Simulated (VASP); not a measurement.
An input for the unnamed code (written as the equivalent of a VASP run, and not itself run):

Unnamed-code input:
```yaml
crystal:
  lattice:
    - [0.0000000, 3.1995038, 3.2634938]
    - [3.1995038, 0.0000000, 3.2634938]
    - [3.1995038, 3.1995038, 0.0000000]
  atoms:
    - { symbol: Ca, position: [0.0000000, 0.0000000, 0.0000000] }
    - { symbol: Te, position: [0.5000000, 0.5000000, 0.5000000] }
kpoints:
  mp_grid: { grid: [8, 8, 8] }
hamiltonian:
  xc: pbe
  pseudopotentials: { kind: paw }
scf:
  occupations: { method: gaussian, width: 0.05 }
  max_iter: 100
output: { forces: true, stress: true, eigenvalues: true }
```

Question: Write the VASP files for the same calculation (PBE).

Answer: Several could match; the one computed here: 
**KPOINTS**
```
Regular mesh
0
Gamma
 8 8 8
0 0 0
```

**POSCAR**
```
CaTe
1
    0.0000000000     3.1995037525     3.2634938275
    3.1995037525     0.0000000000     3.2634938275
    3.1995037525     3.1995037525     0.0000000000
Ca Te
1 1
Direct
  0.0000000000   0.0000000000   0.0000000000
  0.5000000000   0.5000000000   0.5000000000
```

**INCAR**
```
# general
SYSTEM  = CaTe
PREC    = Accurate
ENCUT   = 480   # plane-wave cut-off (eV)
LREAL   = F   # projection in real space or not
LASPH   = T   # aspherical one-centre terms

# electronic loop
EDIFF   = 1E-7
NELM    = 100   # most electronic steps
ALGO    = Normal   # blocked Davidson
LMAXMIX = 4

# smearing
ISMEAR  = 0
SIGMA   = 0.05   # width (eV)

# functional
GGA     = PE   # PBE

# ions
ISIF    = 2

# output
LWAVE   = F
LCHARG  = F
```

POTCAR, in this order: Ca_sv Te (PBE.64 set). Program: vasp_std.

What does not carry over: each code has its own PAW files, so the cut-off isn't converted (ENCUT is set for VASP's; basis.ecutwfc is left out, and the unnamed code then takes the one that its files recommend); the unnamed code stops its SCF on the density residual and VASP on the energy change (EDIFF).

The compound is CaTe in the rock salt structure. This cell was strained or had an atom moved on purpose.
